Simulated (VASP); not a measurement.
# Pt(110)-(1x2) missing row in VASP

Wanted: how Pt(110)-(1x2) missing row relaxes, and what it costs to take an electron out.

Main program and level: VASP 6.6.1; PBE with D3(BJ); plane waves and PAW (Pt).

### 1. Set-up

The cell holds 9 atoms: 9 Pt. Cell: a = 7.840 Å, b = 2.772 Å, c = 22.544 Å, α = 90.0°, β = 90.0°, γ = 90.0°. Vacuum lies along c.

As a file:

```cif
data_structure
_symmetry_space_group_name_H-M 'P 1'
_symmetry_Int_Tables_number 1
_cell_length_a 7.8400
_cell_length_b 2.7719
_cell_length_c 22.5437
_cell_angle_alpha 90.000
_cell_angle_beta 90.000
_cell_angle_gamma 90.000
_cell_volume 489.91
loop_
_atom_site_label
_atom_site_type_symbol
_atom_site_fract_x
_atom_site_fract_y
_atom_site_fract_z
_atom_site_occupancy
Pt1 Pt 0.00000 0.00000 0.37705 1
Pt2 Pt 0.50000 0.00000 0.37705 1
Pt3 Pt 0.25000 0.50000 0.43852 1
Pt4 Pt 0.75000 0.50000 0.43852 1
Pt5 Pt 0.00000 0.00000 0.50000 1
Pt6 Pt 0.50000 0.00000 0.50000 1
Pt7 Pt 0.25000 0.50000 0.56148 1
Pt8 Pt 0.75000 0.50000 0.56148 1
Pt9 Pt 0.00000 0.00000 0.62295 1
```

### 2. Relaxing the slab

All atoms relax at the fixed cell.

INCAR reads:

```
SYSTEM = Pt
PREC = Normal
ENCUT = 300
EDIFF = 1E-05
NELM = 120
ISMEAR = -1
SIGMA = 0.1
LREAL = .FALSE.
ALGO = Fast
GGA = PE
IVDW = 12
NBANDS = 55
LORBIT = 11
LWAVE = .FALSE.
LCHARG = .FALSE.
KPAR = 4
IBRION = 2
NSW = 40
ISIF = 2
EDIFFG = -0.03
POTIM = 0.4
MAXMIX = 40
IDIPOL = 3
LDIPOL = .TRUE.
DIPOL = 0.5 0.5 0.486
```

POSCAR reads:

```
Pt
1.0
    7.8400000000      0.0000000000      0.0000000000
    0.0000000000      2.7718585823      0.0000000000
    0.0000000000      0.0000000000     22.5437171645
Pt
9
Direct
    0.0000000000      0.0000000000      0.3770451846
    0.5000000000      0.0000000000      0.3770451846
    0.2500000000      0.5000000000      0.4385225923
    0.7500000000      0.5000000000      0.4385225923
    0.0000000000      0.0000000000      0.5000000000
    0.5000000000      0.0000000000      0.5000000000
    0.2500000000      0.5000000000      0.5614774077
    0.7500000000      0.5000000000      0.5614774077
    0.0000000000      0.0000000000      0.6229548154
```

KPOINTS reads:

```
Automatic mesh
0
Gamma
4 10 1
0 0 0
```

The projector-augmented-wave data sets are Pt (PBE family, release 64).

On the command line:

```
$ mpirun -np 4 vasp_std
```

Output:

```text
[banner, memory and clock lines left out]
running    4 mpi-ranks, on    1 nodes
 distrk:  each k-point on    1 cores,    4 groups
 distr:  one band on    1 cores,    1 groups

 POSCAR found type information on POSCAR Pt
 POSCAR found :  1 types and       9 ions
 LDA part: xc-table for (Slater+PW92), standard interpolation
 POSCAR, INCAR and KPOINTS ok, starting setup
 FFT: planning ... GRIDC
 FFT: planning ... GRID_SOFT
 FFT: planning ... GRID
 WAVECAR not read
 entering main loop
       N       E                     dE             d eps       ncg     rms          rms(c)
DAV:   1     0.517216477748E+03    0.51722E+03   -0.28027E+04  1988   0.870E+02
DAV:   2    -0.984516128215E+01   -0.52706E+03   -0.49493E+03  2656   0.220E+02
DAV:   3    -0.514715819213E+02   -0.41626E+02   -0.38435E+02  2340   0.612E+01
DAV:   4    -0.532643526674E+02   -0.17928E+01   -0.16404E+01  2711   0.117E+01
DAV:   5    -0.533223874666E+02   -0.58035E-01   -0.55872E-01  2467   0.186E+00    0.299E+01
RMM:   6    -0.514471821430E+02    0.18752E+01   -0.90924E+00  1995   0.130E+01    0.220E+01
RMM:   7    -0.574741947823E+02   -0.60270E+01   -0.17017E+01  2065   0.138E+01    0.221E+01
RMM:   8    -0.528185255955E+02    0.46557E+01   -0.63200E+00  1998   0.961E+00    0.139E+01
RMM:   9    -0.531549052506E+02   -0.33638E+00   -0.33644E+00  2001   0.607E+00    0.143E+01
RMM:  10    -0.515795280679E+02    0.15754E+01   -0.28331E+00  2013   0.539E+00    0.109E+01
RMM:  11    -0.503267568438E+02    0.12528E+01   -0.74516E-01  1992   0.329E+00    0.525E+00
RMM:  12    -0.500607996501E+02    0.26596E+00   -0.22094E-01  2007   0.164E+00    0.235E+00
RMM:  13    -0.500423135318E+02    0.18486E-01   -0.10636E-01  2036   0.994E-01    0.163E+00
RMM:  14    -0.500425930421E+02   -0.27951E-03   -0.34464E-02  2019   0.611E-01    0.125E+00
RMM:  15    -0.500374802871E+02    0.51128E-02   -0.21027E-02  2002   0.516E-01    0.733E-01
RMM:  16    -0.500348536588E+02    0.26266E-02   -0.85582E-03  2020   0.309E-01    0.383E-01
RMM:  17    -0.500331106125E+02    0.17430E-02   -0.30059E-03  2043   0.172E-01    0.278E-01
RMM:  18    -0.500327490481E+02    0.36156E-03   -0.70347E-04  2096   0.841E-02    0.160E-01
RMM:  19    -0.500325568663E+02    0.19218E-03   -0.71327E-04  2009   0.925E-02    0.587E-02
RMM:  20    -0.500325762738E+02   -0.19408E-04   -0.14969E-04  2054   0.357E-02    0.280E-02
RMM:  21    -0.500326748526E+02   -0.98579E-04   -0.39569E-05  1433   0.194E-02    0.197E-02
RMM:  22    -0.500327670948E+02   -0.92242E-04   -0.29543E-05  1317   0.153E-02    0.950E-03
RMM:  23    -0.500328370828E+02   -0.69988E-04   -0.10323E-05  1138   0.924E-03    0.800E-03
RMM:  24    -0.500328832262E+02   -0.46143E-04   -0.84281E-06  1123   0.710E-03    0.625E-03
RMM:  25    -0.500328930961E+02   -0.98699E-05   -0.21147E-06   668   0.397E-03
   1 F= -.54359340E+02 E0= -.54088685E+02  d E =-.543593E+02
 curvature:   0.00 expect dE= 0.000E+00 dE for cont linesearch  0.000E+00
 trial: gam= 0.00000 g(F)=  0.210E+00 g(S)=  0.000E+00 ort = 0.000E+00 (trialstep = 0.100E+01)
 search vector abs. value=  0.210E+00
 bond charge predicted
       N       E                     dE             d eps       ncg     rms          rms(c)
DAV:   1    -0.501584528263E+02   -0.12557E+00   -0.45960E+01  1980   0.233E+01    0.115E+00
RMM:   2    -0.502104143841E+02   -0.51962E-01   -0.50369E-01  1992   0.352E+00    0.125E+00
RMM:   3    -0.502044458468E+02    0.59685E-02   -0.91158E-02  2045   0.141E+00    0.561E-01
RMM:   4    -0.502034495496E+02    0.99630E-03   -0.22916E-02  2117   0.626E-01    0.285E-01
RMM:   5    -0.502029234148E+02    0.52613E-03   -0.59420E-03  2084   0.317E-01    0.156E-01
RMM:   6    -0.502028609812E+02    0.62434E-04   -0.18463E-03  2506   0.145E-01    0.625E-02
RMM:   7    -0.502030494039E+02   -0.18842E-03   -0.25278E-04  2255   0.511E-02    0.344E-02
RMM:   8    -0.502030580270E+02   -0.86232E-05   -0.49199E-05  1496   0.214E-02
   2 F= -.54527621E+02 E0= -.54260755E+02  d E =-.168281E+00
[... from here on, the cycles between the ionic steps are left out ...]
   3 F= -.54639274E+02 E0= -.54378599E+02  d E =-.279934E+00
   4 F= -.54640153E+02 E0= -.54380123E+02  d E =-.280813E+00
   5 F= -.54675493E+02 E0= -.54419293E+02  d E =-.353402E-01
   6 F= -.54680467E+02 E0= -.54426568E+02  d E =-.403134E-01
   7 F= -.54699599E+02 E0= -.54450608E+02  d E =-.191322E-01
   8 F= -.54703617E+02 E0= -.54458680E+02  d E =-.231504E-01
   9 F= -.54703744E+02 E0= -.54458249E+02  d E =-.232774E-01
  10 F= -.54706239E+02 E0= -.54461152E+02  d E =-.249534E-02
  11 F= -.54706309E+02 E0= -.54461172E+02  d E =-.256516E-02
  12 F= -.54706305E+02 E0= -.54461184E+02  d E =-.256093E-02
  13 F= -.54706311E+02 E0= -.54461181E+02  d E =-.256657E-02
 curvature:  -0.15 expect dE=-0.318E-04 dE for cont linesearch -0.150E-06
 ZBRENT: accuracy reached
 trial: gam= 0.04128 g(F)=  0.214E-03 g(S)=  0.000E+00 ort = 0.669E-04 (trialstep = 0.168E+01)
 search vector abs. value=  0.227E-03
 bond charge predicted
       N       E                     dE             d eps       ncg     rms          rms(c)
DAV:   1    -0.503543596112E+02    0.23492E-03   -0.13746E-01  1980   0.126E+00    0.567E-02
RMM:   2    -0.503543985620E+02   -0.38951E-04   -0.15837E-03  1992   0.192E-01    0.780E-02
RMM:   3    -0.503544300592E+02   -0.31497E-04   -0.43931E-04  2004   0.901E-02    0.725E-02
RMM:   4    -0.503545230553E+02   -0.92996E-04   -0.92293E-05  1992   0.421E-02    0.660E-02
RMM:   5    -0.503545015153E+02    0.21540E-04   -0.30916E-05  1245   0.215E-02    0.611E-02
RMM:   6    -0.503544964445E+02    0.50708E-05   -0.20433E-05  1134   0.176E-02
  14 F= -.54706554E+02 E0= -.54461354E+02  d E =-.243558E-03
 trial-energy change:   -0.000244  1 .order   -0.000236   -0.000364   -0.000107
 step:   2.3855(harm=  2.3855)  dis= 0.00243  next Energy=   -54.706569 (dE=-0.258E-03)
 reached required accuracy - stopping structural energy minimisation
```

Elapsed: 7.3 min, on 4 MPI ranks of AMD EPYC 7R43, shared host; peak memory 1.1 GiB; 29 min of CPU time.

The logs omit lines about the potential files and the build; timing stands in the text.

OUTCAR, selected parts (step 2):

```text
ion  position               nearest neighbor table
   1  0.000  0.000  0.377-   3 2.77   4 2.77   3 2.77   4 2.77   5 2.77
   2  0.500  0.000  0.377-   3 2.77   4 2.77   3 2.77   4 2.77   6 2.77
   3  0.250  0.500  0.439-   5 2.77   6 2.77   5 2.77   6 2.77   1 2.77   2 2.77   1 2.77   2 2.77
                             7 2.77
   4  0.750  0.500  0.439-   5 2.77   6 2.77   5 2.77   6 2.77   1 2.77   2 2.77   1 2.77   2 2.77
                             8 2.77
   5  0.000  0.000  0.500-   3 2.77   4 2.77   7 2.77   8 2.77   3 2.77   4 2.77   7 2.77   8 2.77
                             1 2.77   9 2.77
   6  0.500  0.000  0.500-   3 2.77   4 2.77   7 2.77   8 2.77   3 2.77   4 2.77   7 2.77   8 2.77
                             2 2.77
   7  0.250  0.500  0.561-   5 2.77   6 2.77   5 2.77   6 2.77   9 2.77   9 2.77   3 2.77
   8  0.750  0.500  0.561-   5 2.77   6 2.77   5 2.77   6 2.77   9 2.77   9 2.77   4 2.77
   9  0.000  0.000  0.623-   7 2.77   8 2.77   7 2.77   8 2.77   5 2.77

  LATTYP: Found a simple orthorhombic cell.
 ALAT       =     2.7718585823
 B/A-ratio  =     2.8284271247
 C/A-ratio  =     8.1330690204

 Subroutine GETGRP returns: Found  4 space group operations
 (whereof  4 operations were pure point group operations)

The static configuration has the point symmetry C_2v.

 Found     18 irreducible k-points:

   k-points           NKPTS =     18   k-points in BZ     NKDIM =     18   number of bands    NBANDS=     55

   dimension x,y,z NGX =    36 NGY =   12 NGZ =   96
   dimension x,y,z NGXF=    72 NGYF=   24 NGZF=  192

   ENCUT  =  300.0 eV  22.05 Ry    4.70 a.u.  11.07  3.91 31.84*2*pi/ulx,y,z

   NELECT =      90.0000    total number of electrons

 k-points in reciprocal lattice and weights: Automatic mesh
   0.00000000  0.00000000  0.00000000       0.025
   0.25000000  0.00000000  0.00000000       0.050
   0.50000000  0.00000000  0.00000000       0.025
   0.00000000  0.10000000  0.00000000       0.050
   0.25000000  0.10000000  0.00000000       0.100
   0.50000000  0.10000000  0.00000000       0.050
   0.00000000  0.20000000  0.00000000       0.050
   0.25000000  0.20000000  0.00000000       0.100
   0.50000000  0.20000000  0.00000000       0.050
[...]
0.25000000  0.50000000  0.00000000       0.050
   0.50000000  0.50000000  0.00000000       0.025

 Edisp (eV)   -4.35171

 dipolmoment           0.000000      0.000000      0.013614 electrons x Angstroem

 average (electrostatic) potential at core
       1 -74.2313       2 -74.2076       3 -74.8163       4 -74.8163       5 -74.8898
       6 -74.8748       7 -74.3678       8 -74.3678       9 -74.4050

 E-fermi :  -0.7555

 k-point     1 :       0.0000    0.0000    0.0000
  band No.  band energies     occupation
    ...
     44      -1.0355      1.88535
     45      -0.8556      1.46232
     46      -0.8388      1.39400
     47      -0.7828      1.13552
     48      -0.7053      0.75389
     49      -0.6000      0.34855
     50      -0.4866      0.12719
     51      -0.4015      0.05637
     52      -0.1101      0.00314
     53       0.5695      0.00000
    ...

 k-point     2 :       0.2500    0.0000    0.0000
  band No.  band energies     occupation
    ...
     43      -1.2303      1.98281
     44      -1.0545      1.90425
     45      -1.0057      1.84855
     46      -0.9332      1.71068
     47      -0.7465      0.95467
     48      -0.5409      0.20928
     49      -0.5201      0.17344
     50      -0.4482      0.08847
     51      -0.2317      0.01056
     52      -0.0688      0.00208
    ...

 k-point     3 :       0.5000    0.0000    0.0000
  band No.  band energies     occupation
    ...
     42      -1.3381      1.99412
     43      -1.3279      1.99348
     44      -1.0445      1.89468
     45      -0.9955      1.83354
     46      -0.6692      0.59316
     47      -0.6096      0.37702
     48      -0.5884      0.31662
     49      -0.5295      0.18890
     50      -0.4905      0.13191
     51      -0.3129      0.02364
    ...

 Edisp (eV)   -4.35206

  Total      -5.74055   -11.87545    -0.67315     0.00000     0.00000     0.00000
  in kB     -18.77378   -38.83720    -2.20147     0.00000     0.00000     0.00000
  external pressure =      -19.94 kB  Pullay stress =        0.00 kB

  energy-cutoff  :      300.00
  volume of cell :      489.91
      direct lattice vectors                 reciprocal lattice vectors
     7.840000000  0.000000000  0.000000000     0.127551020  0.000000000  0.000000000
     0.000000000  2.771858582  0.000000000     0.000000000  0.360768766  0.000000000
     0.000000000  0.000000000 22.543717164     0.000000000  0.000000000  0.044358257

 POSITION                                       TOTAL-FORCE (eV/Angst)
 -----------------------------------------------------------------------------------
      0.00000      2.77186      8.56249         0.000000      0.000000     -0.000231
      3.92000      2.77186      8.57589         0.000000      0.000000     -0.000975
      2.00568      1.38593      9.81308        -0.002182     -0.000000      0.003983
      5.83432      1.38593      9.81308         0.002182      0.000000      0.003983
      0.00000      2.77186     11.18887         0.000000      0.000000      0.012381
      3.92000      2.77186     11.44173         0.000000      0.000000     -0.017521
      2.00889      1.38593     12.71740         0.015158     -0.000000      0.001353
      5.83111      1.38593     12.71740        -0.015158      0.000000      0.001353
      0.00000      2.77186     13.84493         0.000000      0.000000     -0.004326
 -----------------------------------------------------------------------------------
    total drift:                               -0.000000      0.000000      0.004894

  FREE ENERGIE OF THE ION-ELECTRON SYSTEM (eV)
  ---------------------------------------------------
  free  energy   TOTEN  =       -54.7065542474 eV

  energy  without entropy=      -54.2161539334  energy(sigma->0) =      -54.46135409

 reached required accuracy - stopping structural energy minimisation

 vacuum level on the upper side and lower side of the slab         4.241         4.171

 total charge
# of ion       s       p       d       tot
------------------------------------------
    1        0.629   0.387   8.076   9.091
    2        0.645   0.410   8.054   9.109
    3        0.638   0.565   7.993   9.196
    4        0.638   0.565   7.993   9.196
    5        0.621   0.577   8.016   9.213
    6        0.657   0.573   7.982   9.212
    7        0.641   0.475   8.026   9.142
    8        0.641   0.475   8.026   9.142
    9        0.668   0.425   8.040   9.132
--------------------------------------------------
tot          5.777   4.452  72.204  82.433

[... 3 further parts left out ...]
```

CONTCAR:

```
Pt
   1.00000000000000
     7.8399999999999999    0.0000000000000000    0.0000000000000000
     0.0000000000000000    2.7718585823000002    0.0000000000000000
     0.0000000000000000    0.0000000000000000   22.5437171644999985
  Pt
     9
Direct
     0.0000000000000000    1.0000000000000000    0.3798171348277331
     0.5000000000000000    1.0000000000000000    0.3804115757669463
     0.2558267345737331    0.5000000000000000    0.4352910208074661
     0.7441732654262667    0.5000000000000000    0.4352910208074661
     0.0000000000000000    1.0000000000000000    0.4963186718008719
     0.5000000000000000    1.0000000000000000    0.5075351042427874
     0.2562360860971854    0.5000000000000000    0.5641218850267303
     0.7437639139028146    0.5000000000000000    0.5641218850267303
     0.0000000000000000    1.0000000000000000    0.6141368862932685
```

Dispersion corrections of this kind ignore metallic screening and tend to overbind metals. The run keeps the 4 symmetry operations of its start, so it cannot find a distortion of lower symmetry.

Step by step:

```tsv
step	energy less that of the first step (eV)	largest force (eV/Å)
1	0.0000	1.1196
2	-0.1683	0.7436
3	-0.2799	0.4920
4	-0.2808	0.5338
5	-0.3162	0.2992
6	-0.3211	0.3896
7	-0.3403	0.1806
8	-0.3443	0.1525
9	-0.3444	0.1577
10	-0.3469	0.0515
11	-0.3470	0.0592
12	-0.3470	0.0464
13	-0.3470	0.0553
14	-0.3472	0.0175
```

The atoms that moved most (Å):

```tsv
atom	dx	dy	dz	length
Pt9	0.000	0.000	-0.199	0.199
Pt6	0.000	0.000	0.170	0.170
Pt3	0.046	0.000	-0.073	0.086
Pt4	-0.046	0.000	-0.073	0.086
Pt5	0.000	0.000	-0.083	0.083
Pt7	0.049	0.000	0.060	0.077
Pt8	-0.049	0.000	0.060	0.077
Pt2	0.000	0.000	0.076	0.076
```

The relaxed structure:

```xyz
9
Lattice="7.8400 0.0000 0.0000 0.0000 2.7719 0.0000 0.0000 0.0000 22.5437" Properties=species:S:1:pos:R:3
Pt    0.0000    0.0000    8.5625
Pt    3.9200    0.0000    8.5759
Pt    2.0057    1.3859    9.8131
Pt    5.8343    1.3859    9.8131
Pt    0.0000    0.0000   11.1889
Pt    3.9200    0.0000   11.4417
Pt    2.0089    1.3859   12.7174
Pt    5.8311    1.3859   12.7174
Pt    0.0000    0.0000   13.8449
```

Numbers from this step:

- electronic cycles: 120
- electrons: 90
- free energy (TOTEN): -54.7066 eV
- energy at zero smearing: -54.4614 eV
- Fermi energy: -0.7555 eV
- labelled metallic, from the levels on this mesh: yes
- dipole moment: 0, 0, 0.01361 e·Å

The run ended after 14 ionic steps, 0.347 eV below its first step, once the forces on the free atoms met EDIFFG = -0.03.

Only the dipole across the slab is computed (IDIPOL = 3); zeros along the plane are no results.

(Part 1 of 3 ends here.)

[Lines on the potential files, build, host, timing and source positions are cut from VASP's logs without a mark.]

[Logs are printed without paths, hosts, clocks, repeated set-up lines and the standing remarks that a program may print on its own settings, such as how far it seeks lower states.]

[Hosts, paths, dates, database ids (printed as entryN), source tags and the programs' standing remarks are cut or masked in the printed files.]

[In band tables of VASP the shares of atoms and orbitals are scaled to a sum of 1 inside the atoms' spheres.]

[Runs that stopped without an error message from VASP are left out.]

[VASP counts the dipole in electrons times Å, so a positive number points the physical dipole along −c.]
